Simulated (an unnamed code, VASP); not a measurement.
# Cross-check of Te2Mo between VASP and the unnamed code, part 2 of 2

One calculation is typed for both programs; each brings its own data sets. How far apart do they land? Of the first pair: The cell is taken from a series of runs on this material, whose earlier steps may have relaxed, scaled, displaced or heated it; both programs get it as it stands.

VASP 6.6.1 and the unnamed code.

So far. Step 4 (Side by side): The forces differ by 19 meV/Å r.m.s., which is 1.8 % of the r.m.s. force of 1.029 eV/Å (both taken over all components). Where the cell holds vacuum, a pressure given here is an average over it and none of the material.

### Step 6. VASP: single point, PBEsol, start cell, pair 2

Level of this step: PBEsol, no spin polarisation; plane waves and PAW (Mo_sv, Te) (VASP).

The same cell, functional, mesh and smearing now go to VASP, with its own data sets.

Input file INCAR:

```
SYSTEM = Te2Mo
PREC = Accurate
ENCUT = 400
EDIFF = 1E-06
NELM = 120
ISMEAR = 1
SIGMA = 0.2
LREAL = .FALSE.
ALGO = Normal
GGA = PS
NBANDS = 19
LASPH = .TRUE.
LORBIT = 11
LWAVE = .FALSE.
LCHARG = .FALSE.
ISIF = 2
LDIPOL = .TRUE.
IDIPOL = 3
DIPOL = 0.5 0.5 0.329
LVHAR = .TRUE.
GGA_COMPAT = .FALSE.
NELMDL = -8
KPAR = 2
```

Input file POSCAR:

```
Te2Mo
1.0
    3.3610107705      0.0000000000      0.0000000000
   -1.6805053853      2.9107207097      0.0000000000
    0.0000000000      0.0000000000     30.4240000000
Mo Te
1 2
Direct
    0.0000000000      0.0000000000      0.3286878780
    0.3333332521      0.6666665041      0.3904831054
    0.6666665114      0.3333332521      0.2668926505
```

Input file KPOINTS:

```
Automatic mesh
0
Gamma
15 15 1
0 0 0
```

The projector-augmented-wave data sets are Mo_sv and Te (PBE family, release 64).

Started as:

```sh
> mpirun -np 2 vasp_std
```

Numbers of over 12 decimals in the logs are rounded to 6 here.

The log of the run:

```text
[banner, memory and clock lines left out]
running    2 mpi-ranks, on    1 nodes
[...]
[... a notice as in an earlier step ...]

 LDA part: xc-table for (Slater+PW92), standard interpolation
 POSCAR, INCAR and KPOINTS ok, starting setup
[...]
entering main loop
       N       E                     dE             d eps       ncg     rms          rms(c)
DAV:   1     0.120592892042E+03    0.12059E+03   -0.11278E+04  1458   0.820E+02
DAV:   2    -0.102003792852E+02   -0.13079E+03   -0.12898E+03  1438   0.183E+02
DAV:   3    -0.196236388035E+02   -0.94233E+01   -0.92948E+01  1485   0.437E+01
DAV:   4    -0.198112249017E+02   -0.18759E+00   -0.18717E+00  1555   0.625E+00
[...]
DAV:  26    -0.190779714845E+02   -0.16078E-05   -0.22766E-08   870   0.548E-04    0.541E-04
DAV:  27    -0.190779727303E+02   -0.12459E-05   -0.30492E-08   798   0.839E-04    0.670E-04
DAV:  28    -0.190779730723E+02   -0.34195E-06   -0.34504E-09   728   0.300E-04
   1 F= -.19077973E+02 E0= -.19080400E+02  d E =0.727931E-02
```

Hardware: 2 MPI ranks of Intel Xeon Platinum 8488C (Sapphire Rapids), shared host.

OUTCAR, selected parts (step 6):

```text
  Total        1.6543194      1.6543194      0.7440240     -0.0000000      0.0000000     -0.0000000
  in kB        8.9051900      8.9051900      4.0050759     -0.0000000      0.0000000     -0.0000000
  external PRESSURE =       7.2718186 kB  Pullay stress =       0.0000000 kB

 POSITION                                       TOTAL-FORCE (eV/Angst)
 -----------------------------------------------------------------------------------
      0.00000      0.00000     10.00000         0.000000      0.000000      0.000000
      0.00000      1.94048     11.88006        -0.000000     -0.000000      0.225267
      1.68050      0.97024      8.11994         0.000000      0.000000     -0.225267
 -----------------------------------------------------------------------------------
    total drift:                                0.000098      0.000181      0.000036

  FREE ENERGIE OF THE ION-ELECTRON SYSTEM (eV)
  ---------------------------------------------------
  free  energy   TOTEN  =       -19.0779730723 eV

  energy  without entropy=      -19.0852523819  energy(sigma->0) =      -19.08039951

[... 3 further parts left out ...]
[key lines of the parts left out:]
E-fermi :  -1.0415
```

The run ends at a pressure of 0.73 GPa, with forces up to 0.23 eV/Å.

### Step 7. Comparison

What differs besides the data sets and the points named for the pairs above, as far as they apply: the data sets hold 46 valence electrons in the unnamed code (on its PAW soft_1 files) and 26 in VASP. Total energies have different zeros and are not compared.

Forces (eV/Å; atoms numbered as in POSCAR):

| atom | unnamed code x, y, z | VASP x, y, z |
| --- | --- | --- |
| Mo1 | 0.000, 0.000, 0.000 | 0.000, 0.000, 0.000 |
| Te2 | 0.000, 0.000, 0.195 | 0.000, 0.000, 0.225 |
| Te3 | 0.000, 0.000, -0.195 | 0.000, 0.000, -0.225 |

The forces differ by 14 meV/Å r.m.s., which is 13.3 % of the r.m.s. force of 0.106 eV/Å (both taken over all components). Where the cell holds vacuum, a pressure given here is an average over it and none of the material.

### Step 8. The unnamed code: relaxation, PBEsol

The two programs are compared at the cell with which this relaxation starts, whose forces are those of its first step.

The structure compared here is the start of the unnamed-code relaxation; VASP solves that cell, so the two are compared at the walk's first step.

Input file input.yaml:

```yaml
crystal:
  lattice:
    - [3.3267147423, 0.0, 0.0]
    - [-1.6633573712, 2.8810194779, 0.0]
    - [0.0, 0.0, 30.424]
  atoms:
    - { symbol: Mo, position: [0.0, 0.0, 0.328687878] }
    - { symbol: Te, position: [0.3333333333, 0.6666666667, 0.3909668739] }
    - { symbol: Te, position: [0.6666666667, 0.3333333333, 0.2664088821] }
  periodic: [true, true, false]
kpoints:
  mp_grid: { grid: [15, 15, 1] }
hamiltonian:
  xc: pbesol
  pseudopotentials: { kind: paw, paw: { folder: soft_1 }, xc_functional: pbe }
scf:
  occupations: { method: methfessel_paxton, width: 0.2 }
output:
  forces: true
  stress: true
  eigenvalues: true
relax:
  adjacent_minimum: "off"
  f_tol: 0.001
  max_steps: 60
```

Started as:

```sh
> dft run input.yaml --threads 4 --pin off --max-ram 16384MiB --backend cpu --events-out ev --progress --plain --runs-dir out
```

The log of the run:

```text
[...]
Crystal: 3 atoms, lattice volume = 291.594 Å³
Basis set: ecut = 420 eV, 5777 PW (Γ), exchange–correlation on 48×48×432 points (8 copies of the dense FFT grid, shifted against one another)
Bands: 28, of which v1, the nominal top of the filled ones, is band 23 counted from 1 (22 counted from 0)
Symmetry: 12 space group operations
[...]
--- Relaxed structure (5 steps of the walk, 4 accepted, 0 SCFs on fresh bases) ---
  F+E_penalty+E_count = -18700.91529327 eV   max|allowed force component| = 1.982e-4 eV/Å
  cell:  # Å, volume = 291.5937 Å³
    - [3.326715, 2.8867453201502757e-11, 0.0]
    - [-1.663357, 2.881019, 0.0]
    - [0.0, 0.0, 30.424]
  atoms:
    - { symbol: Mo, position: [0, 0, 0.328688] }
    - { symbol: Te, position: [0.333333, 0.666667, 0.391443] }
    - { symbol: Te, position: [0.666667, 0.333333, 0.265933] }
[key lines of the parts left out:]
SCF converged after 3 iterations
Free energy (F): -18700.915293 eV
Fermi energy:    -4.274741 eV
P = ½ c Tr σ = 3.7627 N/m
```

Run time: 20 s. Hardware: 4 threads of Arm Neoverse V1, shared host; peak memory 0.76 GiB.

### Step 9. VASP: single point, PBEsol, start cell, pair 3

The same cell, functional, mesh and smearing now go to VASP, with its own data sets.

INCAR is that of step 6.

Input file POSCAR:

```
Te2Mo
1.0
    3.3267147423      0.0000000000      0.0000000000
   -1.6633573712      2.8810194779      0.0000000000
    0.0000000000      0.0000000000     30.4240000000
Mo Te
1 2
Direct
    0.0000000000      0.0000000000      0.3286878780
    0.3333333937      0.6666667875      0.3909668683
    0.6666665853      0.3333333937      0.2664088877
```

KPOINTS is that of step 6.

Started as:

```sh
> mpirun -np 2 vasp_std
```

The log of the run:

```text
[... set-up lines as in an earlier step ...]
 entering main loop
       N       E                     dE             d eps       ncg     rms          rms(c)
DAV:   1     0.119212331498E+03    0.11921E+03   -0.11367E+04  1458   0.824E+02
DAV:   2    -0.106476103522E+02   -0.12986E+03   -0.12795E+03  1452   0.183E+02
DAV:   3    -0.195877413596E+02   -0.89401E+01   -0.88739E+01  1451   0.433E+01
DAV:   4    -0.197754118882E+02   -0.18767E+00   -0.18713E+00  1583   0.627E+00
[...]
DAV:  26    -0.190401705588E+02   -0.15795E-05   -0.26315E-08   878   0.514E-04    0.754E-04
DAV:  27    -0.190401719711E+02   -0.14123E-05   -0.37676E-08   807   0.967E-04    0.632E-04
DAV:  28    -0.190401723417E+02   -0.37058E-06   -0.39307E-09   746   0.288E-04
   1 F= -.19040172E+02 E0= -.19043559E+02  d E =0.101591E-01
```

Hardware: 2 MPI ranks of Intel Xeon Platinum 8488C (Sapphire Rapids), shared host.

OUTCAR, selected parts (step 9):

```text
  Total        2.4871144      2.4871144      0.7387728     -0.0000000     -0.0000000     -0.0000000
  in kB       13.6655867     13.6655867      4.0592276     -0.0000000     -0.0000000     -0.0000000
  external PRESSURE =      10.4634670 kB  Pullay stress =       0.0000000 kB

 POSITION                                       TOTAL-FORCE (eV/Angst)
 -----------------------------------------------------------------------------------
      0.00000      0.00000     10.00000         0.000000      0.000000      0.000000
     -0.00000      1.92068     11.89478        -0.000000     -0.000000      0.222099
      1.66336      0.96034      8.10522         0.000000      0.000000     -0.222099
 -----------------------------------------------------------------------------------
    total drift:                                0.000094     -0.000133      0.000046

  FREE ENERGIE OF THE ION-ELECTRON SYSTEM (eV)
  ---------------------------------------------------
  free  energy   TOTEN  =       -19.0401723417 eV

  energy  without entropy=      -19.0503314497  energy(sigma->0) =      -19.04355871

[... 1 part as in an earlier step ...]

[... 2 further parts left out ...]
[key lines of the parts left out:]
E-fermi :  -0.9992
```

The run ends at a pressure of 1.05 GPa, with forces up to 0.22 eV/Å.

### Step 10. Side by side

What differs besides the data sets and the points named for the pairs above, as far as they apply: the data sets hold 46 valence electrons in the unnamed code (on its PAW soft_1 files) and 26 in VASP. Total energies have different zeros and are not compared.

Forces (eV/Å; atoms numbered as in POSCAR):

| atom | unnamed code x, y, z | VASP x, y, z |
| --- | --- | --- |
| Mo1 | 0.000, 0.000, 0.000 | 0.000, 0.000, 0.000 |
| Te2 | 0.000, 0.000, 0.192 | 0.000, 0.000, 0.222 |
| Te3 | 0.000, 0.000, -0.192 | 0.000, 0.000, -0.222 |

The forces differ by 14 meV/Å r.m.s., which is 13.6 % of the r.m.s. force of 0.105 eV/Å (both taken over all components). Where the cell holds vacuum, a pressure given here is an average over it and none of the material.

### Step 11. What came out

| Quantity | Value |
| --- | --- |
| r.m.s. force difference (single point, PBEsol, pair 1) | 1.8 % of the r.m.s. force |
| r.m.s. force difference (single point, PBEsol, start cell, pair 2) | 14 meV/Å |
| r.m.s. force difference (single point, PBEsol, start cell, pair 3) | 14 meV/Å |

**Reading.** The r.m.s. force difference is 14 meV/Å (single point, PBEsol, start cell, pair 3), beyond the 12 meV/Å picked in this series as the mark of a large difference. The data sets hold unlike numbers of valence electrons (46 in the unnamed code and 26 in VASP), so part of the differences may come from the potentials. What causes the difference of the single point, PBEsol, start cell, pair 2 pair stays open here. What causes the difference of the single point, PBEsol, start cell, pair 3 pair stays open here. 12 further pairs of this series are not shown here. Such differences can come from data sets, numerical settings and the points named under the comparisons, not from the functional's error against experiment.

[Lines on the potential files, build, host, timing and source positions are cut from VASP's logs without a mark.]

[Logs are printed without paths, hosts, clocks, repeated set-up lines and the standing remarks that a program may print on its own settings, such as how far it seeks lower states.]

[Hosts, paths, dates, database ids (printed as entryN), source tags and the programs' standing remarks are cut or masked in the printed files.]

[VASP runs that did not converge can be left out without a line of their own.]
